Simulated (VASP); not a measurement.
OSZICAR of a VASP run on Ni (fcc):

**OSZICAR**
```
       N       E                     dE             d eps       ncg     rms          rms(c)
DAV:   1     0.179988790732E+02    0.17999E+02   -0.41204E+03 43987   0.119E+03
DAV:   2    -0.616940854651E+01   -0.24168E+02   -0.23188E+02 42355   0.150E+02
DAV:   3    -0.647528814486E+01   -0.30588E+00   -0.30543E+00 46826   0.218E+01
DAV:   4    -0.647802580423E+01   -0.27377E-02   -0.27373E-02 46408   0.182E+00
DAV:   5    -0.647809291337E+01   -0.67109E-04   -0.67109E-04 47084   0.243E-01    0.103E+01
DAV:   6    -0.574868333837E+01    0.72941E+00   -0.15481E+01 44308   0.650E+01    0.559E+00
DAV:   7    -0.547473133302E+01    0.27395E+00   -0.24045E+00 44432   0.241E+01    0.212E+00
DAV:   8    -0.545725697413E+01    0.17474E-01   -0.23714E-02 60503   0.186E+00    0.989E-01
DAV:   9    -0.545503079259E+01    0.22262E-02   -0.17390E-03 62146   0.421E-01    0.255E-01
DAV:  10    -0.545463595800E+01    0.39483E-03   -0.32700E-04 58590   0.150E-01    0.365E-02
DAV:  11    -0.545461803850E+01    0.17919E-04   -0.44299E-05 53416   0.751E-02    0.327E-02
DAV:  12    -0.545461916109E+01   -0.11226E-05   -0.14084E-06 24701   0.142E-02    0.729E-03
DAV:  13    -0.545461917705E+01   -0.15963E-07   -0.38251E-07 21592   0.825E-03
   1 F= -.54546192E+01 E0= -.54545702E+01  d E =-.146826E-03  mag=     0.6248
```

Which electronic solver shows in the log?

It is blocked Davidson (ALGO = Normal, or the opening steps of other solvers). The INCAR had ALGO = Normal.

How was spin treated?

Collinear spin (ISPIN = 2): the summary line carries one mag value, 0.62 μB in the cell.

Can the final energy be trusted as converged?

The calculation finished and met its thresholds. It stopped with EDIFF = 1E-6, NELM = 100 (PBE GGA, plane waves, VASP's PBE PAW potentials (set 64)).

The compound is Ni in the fcc structure. The cell was not relaxed at this level and is strained: the fcc cube is slightly distorted to an orthorhombic cell, with its one atom on its ideal site. The run is one of a series of settings (KGAMMA = .TRUE., KSPACING = 0.16, KPOINTS file removed against the base run), some of them coarse on purpose.
